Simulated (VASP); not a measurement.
Method: PBEsol GGA, VASP's PBE PAW potentials (set 64) (plane waves; VASP). For the alloy's cell: Settings: 520 eV cut-off, 7×7×14 Γ-centred mesh, tetrahedra with Blöchl corrections, potentials V_sv N Hf_pv.

```csv
end member,E (eV/atom),V (Å³/atom),gap (eV)
HfN (rock salt),-11.4965,11.32,0.00
VN (rock salt),-10.2810,8.46,0.00
```

An ordered cell with a fraction 0.75 of the second end member relaxes to

```
HfV3N4
1.0
    0.01422     4.19191     4.20193
    4.19191     0.01422     4.20193
    2.10307     2.10307     0.00000
V N Hf
3 4 1
Direct
  0.00000   0.00000   0.00000
  0.00000   0.50000   0.00000
  0.50000   0.00000   0.00000
  0.24303   0.24303   0.51394
  0.23733   0.76267   0.50000
  0.76267   0.23733   0.50000
  0.75697   0.75697   0.48606
  0.50000   0.50000   0.00000
```

Unless said otherwise, spin-orbit coupling is left out, though it shifts the bands of the heavy elements here.

Q: Estimate the mixing energy, the deviation from a linear volume and the gap.

A: Its energy is -10.5359 eV/atom, so the mixing energy is 49 meV/atom. The volume of 9.23 Å³/atom lies +0.6 % from the linear mean. The cell is without a gap at this level.
